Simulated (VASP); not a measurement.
Input for VASP

**POSCAR**
```
MnSb
1
    1.9519575609    -3.3808897382     0.0000000000
    1.9519575609     3.3808897382     0.0000000000
    0.0000000000     0.0000000000     5.2828876825
Mn Sb
2 2
Direct
  0.0000000000   1.0000000000   0.5000000000
  0.0000000000   1.0000000000   1.0000000000
  0.3333330000   0.6666670000   0.2500000000
  0.6666670000   0.3333330000   0.7500000000
```

INCAR:
```
! general
SYSTEM  = MnSb
PREC    = Accurate
ENCUT   = 520   ! plane-wave cut-off (eV)
LREAL   = .FALSE.   ! projection in real space or not
LASPH   = .TRUE.

! electronic loop
EDIFF   = 1E-7   ! SCF stop (eV)
NELM    = 100   ! most electronic steps
ALGO    = Normal   ! blocked Davidson
LMAXMIX = 4

! smearing
ISMEAR  = 1
SIGMA   = 0.1

! spin
ISPIN   = 2
MAGMOM  = 2.1 2.1 -0.1 -0.1

! ions
IBRION  = 2   ! conjugate gradients
NSW     = 30   ! most ionic steps
ISIF    = 4   ! ions and shape, fixed volume
EDIFFG  = -0.01   ! ionic stop

! output
LWAVE   = .FALSE.
LCHARG  = .FALSE.
LORBIT  = 10
```

File KPOINTS:
```
Automatic mesh
0
Gamma
9 9 6
0 0 0
```

POTCAR, in this order: Mn_pv Sb (LDA.64 set). Program: vasp_std.

**Question.** Write an equivalent input for Quantum ESPRESSO's pw.x.

**Answer.** One equivalent input (not run):
```
&CONTROL
  calculation = 'vc-relax'
  pseudo_dir = './pseudo'
  outdir = './out'
  tprnfor = .true.
  tstress = .true.
  nstep = 30
  forc_conv_thr = 0.00039
/
&SYSTEM
  ibrav = 0
  nat = 4
  ntyp = 2
  ecutwfc = 96
  occupations = 'smearing'
  smearing = 'methfessel-paxton'
  degauss = 0.00735
  input_dft = 'pz'
  nspin = 2
  starting_magnetization(1) = 0.21
  starting_magnetization(2) = -0.01
/
&ELECTRONS
  conv_thr = 7.3e-09
  electron_maxstep = 100
/
&IONS
/
&CELL
  cell_dofree = 'shape'
/
ATOMIC_SPECIES
  Mn 54.938 Mn.upf
  Sb 121.760 Sb.upf
CELL_PARAMETERS angstrom
     1.9519576   -3.3808897    0.0000000
     1.9519576    3.3808897    0.0000000
     0.0000000    0.0000000    5.2828877
ATOMIC_POSITIONS crystal
  Mn   0.0000000  1.0000000  0.5000000
  Mn   0.0000000  1.0000000  1.0000000
  Sb   0.3333330  0.6666670  0.2500000
  Sb   0.6666670  0.3333330  0.7500000
K_POINTS automatic
  9 9 6 0 0 0
```
The two are equivalent in intent, not identical: the potentials are each code's own (VASP's PAW set, PseudoDojo norm-conserving files in pw.x), so ENCUT and ecutwfc are chosen apart and not converted; conv_thr bounds pw.x's estimated SCF error, while EDIFF bounds the energy change between steps; starting_magnetization is a fraction of the valence charge and MAGMOM a moment in μB, so they match only roughly; forc_conv_thr acts on force components and is met together with etot_conv_thr.

The compound is MnSb in the NiAs type structure. This run relaxes it. Symmetry was kept, so distortions that lower it aren't found.
